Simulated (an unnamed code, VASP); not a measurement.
# Zr23Si7O60 (glassy 77ZrO2-23SiO2 (mol %)) in two plane-wave programs, part 2 of 3

Wanted: the spread between two codes on one cell, functional and k mesh. The cell is taken from a series of runs on this material, whose earlier steps may have relaxed, scaled, displaced or heated it; both programs get it as it stands.

VASP 6.6.1 and the unnamed code.

So far. Step 2 (VASP: single point, PBE, pair 1): The run ends at a pressure of 2.84 GPa, with forces up to 7.3 eV/Å.

### 3. The unnamed code: single point, PBE, pair 1

Level of this step: the unnamed code beside VASP: Kohn-Sham DFT, plane waves, PBE (unnamed code).

The unnamed code runs on its default PAW (the set named soft_2) files.

The same cell, functional, mesh and smearing now go to the unnamed code, which takes its cutoff from its data sets.

Input file input.yaml:

```yaml
crystal:
  lattice:
    - [10.55091, 0.0, 0.0]
    - [0.0, 10.55091, 0.0]
    - [0.0, 0.0, 10.55091]
  atoms:
    - { symbol: Zr, position: [0.12943, 0.66174, 0.18382] }
    - { symbol: Zr, position: [0.97571, 0.19964, 0.32028] }
    - { symbol: Zr, position: [0.23148, 0.51308, 0.49722] }
    - { symbol: Zr, position: [0.43377, 0.65285, 0.27605] }
    - { symbol: Zr, position: [0.08622, 0.98882, 0.11315] }
    - { symbol: Zr, position: [0.63074, 0.60293, 0.5176] }
    - { symbol: Zr, position: [0.38333, 0.61346, 0.75109] }
    - { symbol: Zr, position: [0.94353, 0.35383, 0.62749] }
    - { symbol: Zr, position: [0.92069, 0.70756, 0.62276] }
    - { symbol: Zr, position: [0.92598, 0.74797, 0.96423] }
    - { symbol: Zr, position: [0.6504, 0.82388, 0.74582] }
    - { symbol: Zr, position: [0.36374, 0.42308, 0.05464] }
    - { symbol: Zr, position: [0.38622, 0.84103, 0.99129] }
    - { symbol: Zr, position: [0.428, 0.92864, 0.50588] }
    - { symbol: Zr, position: [0.7871, 0.0461, 0.54503] }
    - { symbol: Zr, position: [0.1726, 0.84001, 0.71516] }
    - { symbol: Zr, position: [0.80634, 0.60453, 0.27919] }
    - { symbol: Zr, position: [0.46215, 0.10167, 0.75189] }
    - { symbol: Zr, position: [0.0586, 0.38942, 0.04131] }
    - { symbol: Zr, position: [0.60724, 0.60949, 0.98869] }
    - { symbol: Zr, position: [0.97125, 0.14377, 0.84249] }
    - { symbol: Zr, position: [0.77311, 0.3429, 0.03703] }
    - { symbol: Zr, position: [0.63718, 0.86424, 0.24681] }
    - { symbol: Si, position: [0.41099, 0.2304, 0.43706] }
    - { symbol: Si, position: [0.23091, 0.32683, 0.77513] }
    - { symbol: Si, position: [0.09125, 0.91636, 0.43349] }
    - { symbol: Si, position: [0.63861, 0.40445, 0.74034] }
    - { symbol: Si, position: [0.68635, 0.30907, 0.34501] }
    - { symbol: Si, position: [0.31012, 0.12119, 0.1944] }
    - { symbol: Si, position: [0.80108, 0.04177, 0.06887] }
    - { symbol: O, position: [0.7353, 0.65128, 0.68819] }
    - { symbol: O, position: [0.97869, 0.03382, 0.44073] }
    - { symbol: O, position: [0.03236, 0.31454, 0.45494] }
    - { symbol: O, position: [0.79707, 0.15876, 0.97039] }
    - { symbol: O, position: [0.61917, 0.00928, 0.6587] }
    - { symbol: O, position: [0.87565, 0.16606, 0.66986] }
    - { symbol: O, position: [0.31348, 0.70382, 0.12256] }
    - { symbol: O, position: [0.51562, 0.7324, 0.847] }
    - { symbol: O, position: [0.44107, 0.55876, 0.45243] }
    - { symbol: O, position: [0.93185, 0.32863, 0.16471] }
    - { symbol: O, position: [0.43071, 0.12841, 0.55112] }
    - { symbol: O, position: [0.28455, 0.99055, 0.10761] }
    - { symbol: O, position: [0.6228, 0.67291, 0.32164] }
    - { symbol: O, position: [0.39307, 0.13269, 0.322] }
    - { symbol: O, position: [0.00744, 0.73844, 0.79239] }
    - { symbol: O, position: [0.00976, 0.58137, 0.03522] }
    - { symbol: O, position: [0.26375, 0.68046, 0.6216] }
    - { symbol: O, position: [0.81278, 0.771, 0.1765] }
    - { symbol: O, position: [0.0191, 0.54048, 0.60128] }
    - { symbol: O, position: [0.53966, 0.7751, 0.58936] }
    - { symbol: O, position: [0.43701, 0.50988, 0.91591] }
    - { symbol: O, position: [0.08948, 0.28229, 0.7377] }
    - { symbol: O, position: [0.66637, 0.44468, 0.89292] }
    - { symbol: O, position: [0.9023, 0.9549, 0.981] }
    - { symbol: O, position: [0.21526, 0.38957, 0.91916] }
    - { symbol: O, position: [0.82258, 0.88733, 0.65352] }
    - { symbol: O, position: [0.49638, 0.97575, 0.90504] }
    - { symbol: O, position: [0.54223, 0.76675, 0.0975] }
    - { symbol: O, position: [0.30996, 0.33881, 0.4465] }
    - { symbol: O, position: [0.72561, 0.45884, 0.38555] }
    - { symbol: O, position: [0.32126, 0.21986, 0.7956] }
    - { symbol: O, position: [0.75188, 0.39824, 0.65563] }
    - { symbol: O, position: [0.99715, 0.58276, 0.28664] }
    - { symbol: O, position: [0.07884, 0.17068, 0.01439] }
    - { symbol: O, position: [0.34802, 0.23847, 0.11161] }
    - { symbol: O, position: [0.08483, 0.81102, 0.06033] }
    - { symbol: O, position: [0.15528, 0.13271, 0.24913] }
    - { symbol: O, position: [0.20353, 0.46822, 0.15337] }
    - { symbol: O, position: [0.66317, 0.96937, 0.41397] }
    - { symbol: O, position: [0.48992, 0.51603, 0.14925] }
    - { symbol: O, position: [0.24015, 0.63303, 0.34744] }
    - { symbol: O, position: [0.08589, 0.87527, 0.28448] }
    - { symbol: O, position: [0.27494, 0.44766, 0.69209] }
    - { symbol: O, position: [0.79783, 0.20967, 0.41498] }
    - { symbol: O, position: [0.67406, 0.00895, 0.12849] }
    - { symbol: O, position: [0.74063, 0.74122, 0.91718] }
    - { symbol: O, position: [0.90892, 0.07003, 0.18087] }
    - { symbol: O, position: [0.75446, 0.52848, 0.10537] }
    - { symbol: O, position: [0.5791, 0.26585, 0.7632] }
    - { symbol: O, position: [0.67555, 0.29515, 0.20228] }
    - { symbol: O, position: [0.05964, 0.82409, 0.54255] }
    - { symbol: O, position: [0.81836, 0.68653, 0.45526] }
    - { symbol: O, position: [0.5519, 0.28901, 0.41817] }
    - { symbol: O, position: [0.45155, 0.84834, 0.33134] }
    - { symbol: O, position: [0.2771, 0.74925, 0.85926] }
    - { symbol: O, position: [0.92132, 0.34787, 0.90283] }
    - { symbol: O, position: [0.23559, 0.95291, 0.46844] }
    - { symbol: O, position: [0.54141, 0.49883, 0.67941] }
    - { symbol: O, position: [0.35479, 0.94402, 0.68872] }
    - { symbol: O, position: [0.09393, 0.99877, 0.7907] }
kpoints:
  mp_grid: { grid: [1, 1, 1] }
hamiltonian:
  xc: pbe
scf:
  occupations: { method: fermi_dirac, width: 0.05 }
output:
  forces: true
  eigenvalues: true
  populations: true
  stress: true
```

The run is started by

```sh
> dft run input.yaml --threads 4 --pin off --max-ram 8192MiB --backend cpu --events-out ev --progress --plain --runs-dir out
```

Numbers of over 12 decimals in the logs are rounded to 6 here.

Log:

```text
Engine: dft, aarch64-unknown-linux-gnu
Pseudopotentials: kind: paw
Pseudopotential: Zr, paw, valence charge 12, recommended cutoff 420 eV (normal), Zr.paw
Pseudopotential: Si, paw, valence charge 4, recommended cutoff 420 eV (normal), Si.paw
Pseudopotential: O, paw, valence charge 6, recommended cutoff 420 eV (normal), O.paw
Functional definition: PBE
  parameter kappa = 0.804
  parameter beta = 0.066725
  exchange = pbe_x(kappa = kappa, mu = beta*pi^2/3)
  correlation = pbe_c(beta = beta)
Crystal: 90 atoms, lattice volume = 1174.545 Å³
Basis set: ecut = 420 eV, 22983 PW (Γ), exchange–correlation on 144×144×144 points (8 copies of the dense FFT grid, shifted against one another)
Bands: 422, of which v1, the nominal top of the filled ones, is band 332 counted from 1 (331 counted from 0)
Symmetry: 1 space group operations
Space group: P1 (ITA 1), of the structure as read, at distance tolerance 1.1e-4 Å
k-points: 1
Non-local potential: Zr, projectors of the file, l = 0: 3, l = 1: 2, l = 2: 2, l = 3: 2
Non-local potential: Si, projectors of the file, l = 0: 2, l = 1: 2, l = 2: 2
Non-local potential: O, projectors of the file, l = 0: 2, l = 1: 2, l = 2: 1
PAW form: soft (Blöchl's): semilocal exchange-correlation on the pseudo side does not see the compensation charge
PAW one-centre angular grid: Zr, 590 points (default); XC on 64 Gauss nodes
PAW one-centre angular grid: Si, 110 points (default); XC on 64 Gauss nodes
PAW one-centre angular grid: O, 110 points (default); XC on 64 Gauss nodes
Initial density: superposition of atomic densities (neutral atoms: chi_scale 0, normalization atom), corrected by the library's trained network
Initial wavefunctions: pseudopotential atomic-orbital guess
Functional: x = pbe(κ = 0.804, μ = 0.219515), c = pbe(β = 0.066725)
SCF iter   1: F=—  HF=-134851.938940 eV  |F-HF|=—  |Δ(HF+E_count)|=         —  Δρ=4.07e-3  dr2=1.63e-1  ethr=1.77e-3  ⟨swp⟩=6.0  Hψ=1620  notcnv=0  defer=38
preconditioner: auto → Resta (q_TF=auto, 2.481 Å⁻¹)  ε∞=3.9  [insulator: Δε(μ)=3.177 eV  Ē_g=15.882 eV  σ=0.050 eV  W_gap=1.00  n_scr=304 (ndim 8)  ℏωp=26.9 eV  f_vac=0.086  D(μ)=0.00/eV (n_scr^D=0)  ε∞_Penn≈3.9]
SCF iter   2: F=—  HF=-134851.917266 eV  |F-HF|=—  |Δ(HF+E_count)|=   2.17e-2  Δρ=2.16e-3  dr2=3.15e-2  ethr=2.46e-5  ⟨swp⟩=2.0  Hψ=818  notcnv=0  defer=38
SCF iter   3: F=—  HF=-134851.918625 eV  |F-HF|=—  |Δ(HF+E_count)|=   1.36e-3  Δρ=9.88e-4  dr2=9.33e-3  ethr=4.75e-6  ⟨swp⟩=2.0  Hψ=535  notcnv=0  defer=38
SCF iter   4: F=—  HF=-134851.920250 eV  |F-HF|=—  |Δ(HF+E_count)|=   1.63e-3  Δρ=2.81e-4  dr2=9.57e-4  ethr=1.41e-6  ⟨swp⟩=2.0  Hψ=533  notcnv=0  defer=38
SCF iter   5: F=—  HF=-134851.920351 eV  |F-HF|=—  |Δ(HF+E_count)|=   1.01e-4  Δρ=1.45e-4  dr2=2.42e-4  ethr=1.44e-7  ⟨swp⟩=2.0  Hψ=579  notcnv=0  defer=38
SCF iter   6: F=—  HF=-134851.920439 eV  |F-HF|=—  |Δ(HF+E_count)|=   8.79e-5  Δρ=5.24e-5  dr2=3.52e-5  ethr=3.64e-8  ⟨swp⟩=2.0  Hψ=533  notcnv=0  defer=38
SCF iter   7: F=—  HF=-134851.922590 eV  |F-HF|=—  |Δ(HF+E_count)|=   2.15e-3  Δρ=3.05e-5  dr2=1.06e-5  ethr=5.30e-9  ⟨swp⟩=2.0  Hψ=740  notcnv=0  defer=81
SCF iter   8: F=—  HF=-134851.922593 eV  |F-HF|=—  |Δ(HF+E_count)|=   2.74e-6  Δρ=1.04e-5  dr2=1.33e-6  ethr=1.60e-9  ⟨swp⟩=2.0  Hψ=579  notcnv=0  defer=81
SCF iter   9: F=—  HF=-134851.922595 eV  |F-HF|=—  |Δ(HF+E_count)|=   1.60e-6  Δρ=5.61e-6  dr2=3.73e-7  ethr=2.00e-10  ⟨swp⟩=2.0  Hψ=581  notcnv=0  defer=81
SCF iter  10: F=-134851.922595 eV  HF=-134851.922595 eV  |F-HF|=2.02e-8  |Δ(HF+E_count)|=   1.38e-7  Δρ=2.21e-6  dr2=5.97e-8  ethr=1.51e-11  ⟨swp⟩=11.0  Hψ=2041  notcnv=0
SCF 1 converged in 10 iterations: F = -134851.922595 eV  dr2 = 5.97e-8
  greatest PAW one-centre occupation: 0.995 electrons in one spin orbital (limit 2), on the Zr atom at site 11 (counted from 0), in its partial waves of l = 0
SCF converged after 10 iterations
Free energy (F): -134851.922595 eV
Harris-Foulkes:  -134851.922595 eV  (|F-HF|=2.02e-8)
Internal energy: -134851.922595 eV  (E = F + TS)
E sigma→0 (E₀):  -134851.922595 eV
Fermi energy:    9.334297 eV
--- Per-component energies (eV) ---
  E_band       = -3748.971205
  E_kinetic    = 18587.282683
  E_local      = -45270.668895  (includes V_loc(G=0)·N_el)
  E_nonlocal   = 4793.742379
  E_hartree    = 16279.247066
  E_xc         = -8584.220524
  E_vxc        = -10434.259536  (∫ρ·V_xc dr)
  E_paw        = -81001.078622  (= ΣΔE_a)
  E_vpaw       = -3983.704249  (= ΣTr[D̂ρ^β])
  E_aug_tail   = 0.149746  (compensation charges beyond the density's cutoff)
  E_ewald      = -39656.376429
  E_smearing   = -0.000000  (= −TS)
  E_closure    = 0.000000  (closes the sum)
  Σ components = -134851.922595   (vs F -134851.922595, Δ=0.00e0)
--- Forces (eV/Å), atoms counted from 1 ---
  atom   1  Zr    -0.43249847    -0.09115384     0.75570542
  atom   2  Zr     1.03994065    -0.33129180    -0.20621765
[...]
atom  47  O     -0.33037259    -0.26302583    -0.68259439
  atom  48  O     -0.93166956     0.61747863     0.28320596
  atom  49  O      0.24228253    -1.35618358    -0.03583330
  atom  50  O     -0.18984380    -0.91144623    -0.27935306
  atom  51  O      0.59642669     1.83726546    -2.21260978
  atom  52  O     -1.18612037    -0.45328317    -0.84213796
  atom  53  O      0.99123763     0.00059372     0.32238238
  atom  54  O     -0.02383284    -0.54084877    -0.60803001
  atom  55  O     -0.58231717     0.34625715    -0.34200725
  atom  56  O      0.56377245    -0.20894283    -0.05490941
  atom  57  O     -0.64305234     0.19906984    -0.30642926
  atom  58  O     -0.60169953     0.31291993    -0.02863366
  atom  59  O     -1.82858511     1.51623734     0.44812900
  atom  60  O     -0.31503923    -1.38545559     0.54230042
  atom  61  O      2.71002616    -3.84459583     0.09565301
  atom  62  O      6.16943103     0.13277798    -3.80181742
  atom  63  O     -0.93536010    -0.09341492     0.63231433
  atom  64  O     -0.55842537    -0.36225228    -1.75785537
  atom  65  O      0.96773719     1.09745679    -1.28678404
  atom  66  O      0.24443331    -0.48281422    -1.23410872
  atom  67  O      0.38500601     0.05433920    -0.05014251
  atom  68  O      0.04325100    -0.08568024    -0.43015155
[...]
atom  83  O      0.81903096     0.30501543    -0.05626169
  atom  84  O     -0.07737054    -0.54626404    -0.61902750
  atom  85  O     -0.44981128     0.27202568    -0.23041126
  atom  86  O      0.17899038     0.43140365    -0.09763263
  atom  87  O      0.95445572    -0.08260733     0.41167746
  atom  88  O     -2.20339134     2.68843825    -1.34036869
  atom  89  O     -0.81718995    -1.11333652     0.21343438
  atom  90  O     -0.25247611    -0.22626710    -0.11973979
  max |Σ_I F_I| component: 5.49e-5 eV/Å
--- Stress (GPa, compression-positive) ---
        3.583310       1.353600       1.759769
        1.353599       1.375800       0.061412
        1.759768       0.061411       3.395090
  P = ⅓ Tr σ = 2.7847 GPa (27.847 kbar)
--- Band table (eV) ---
  k-point 0: bands = [... 328 lower, 7.5902, 7.6492, 7.7082, 7.7203, 10.9296, 10.9785, 11.0694, 11.1542, ... 86 higher]
--- Löwdin populations: 90 sites ---
  site symbol       q [e]
     0     Zr     10.5809
     1     Zr     10.4722
     2     Zr     10.3868
     3     Zr     10.5874
     4     Zr     10.5259
     5     Zr     10.4978
     6     Zr     10.4938
     7     Zr     10.4472
     8     Zr     10.5535
     9     Zr     10.4953
    10     Zr     10.5284
    11     Zr     10.5517
    12     Zr     10.4892
    13     Zr     10.4624
    14     Zr     10.4485
    15     Zr     10.5185
    16     Zr     10.5927
    17     Zr     10.4865
    18     Zr     10.5652
    19     Zr     10.5172
    20     Zr     10.4931
    21     Zr     10.4808
    22     Zr     10.5147
    23     Si      2.2557
[...]
82      O      6.8013
    83      O      6.6722
    84      O      6.6320
    85      O      6.6972
    86      O      6.7526
    87      O      6.7476
    88      O      6.6908
    89      O      6.6651
  spilling = 0.006008 (of n_electrons = 664.000000)
```

Wall time 24 s (4 threads of Arm Neoverse V1, shared host); peak memory 1.6 GiB.

Reading the cycles: dr2 is the Hartree energy of the density residual (eV), the measure of convergence; HF is the Harris–Foulkes estimate of the energy, which meets the free energy F at convergence.

The run ends at a pressure of 2.78 GPa, with forces up to 7.2 eV/Å.

### 4. Side by side

Known differences besides the potentials themselves: the cutoff is 420 eV in the unnamed code and 600 eV in VASP (PREC = Accurate, projectors in real space). Total energies have different zeros and are not compared.

Compared:

| quantity | unnamed code | VASP | difference |
| --- | --- | --- | --- |
| pressure (GPa) | 2.78 | 2.84 | -0.06 |
| gap on the k mesh (eV) | 3.209 | 3.205 | +0.004 |

Forces on 10 of the 90 atoms, those with the largest forces and the largest differences (eV/Å; atoms numbered as in POSCAR):

| atom | unnamed code x, y, z | VASP x, y, z |
| --- | --- | --- |
| Zr12 | -2.702, -2.758, 1.963 | -2.752, -2.859, 1.992 |
| Si26 | 0.468, 3.558, -3.656 | 0.436, 3.574, -3.646 |
| Si27 | -3.292, -2.797, 4.804 | -3.265, -2.791, 4.827 |
| Si28 | -0.269, 0.659, 4.828 | -0.262, 0.655, 4.892 |
| O51 | 0.596, 1.837, -2.213 | 0.626, 1.872, -2.276 |
| O61 | 2.710, -3.845, 0.096 | 2.738, -3.875, 0.089 |
| O62 | 6.169, 0.133, -3.802 | 6.212, 0.134, -3.818 |
| O65 | 0.968, 1.097, -1.287 | 0.988, 1.156, -1.326 |
| O80 | 0.186, -0.906, -4.350 | 0.195, -0.913, -4.418 |
| O81 | -1.458, -2.932, 3.001 | -1.478, -2.952, 3.024 |

The forces differ by 20 meV/Å r.m.s., which is 1.6 % of the r.m.s. force of 1.322 eV/Å (both taken over all components). A gap on the mesh is an upper bound, since the band edges may lie between its points.

(Continued in part 3 of 3.)

[Lines on the potential files, build, host, timing and source positions are cut from VASP's logs without a mark.]

[Logs are printed without paths, hosts, clocks, repeated set-up lines and the standing remarks that a program may print on its own settings, such as how far it seeks lower states.]

[Hosts, paths, dates, database ids (printed as entryN), source tags and the programs' standing remarks are cut or masked in the printed files.]

[VASP runs that did not converge can be left out without a line of their own.]
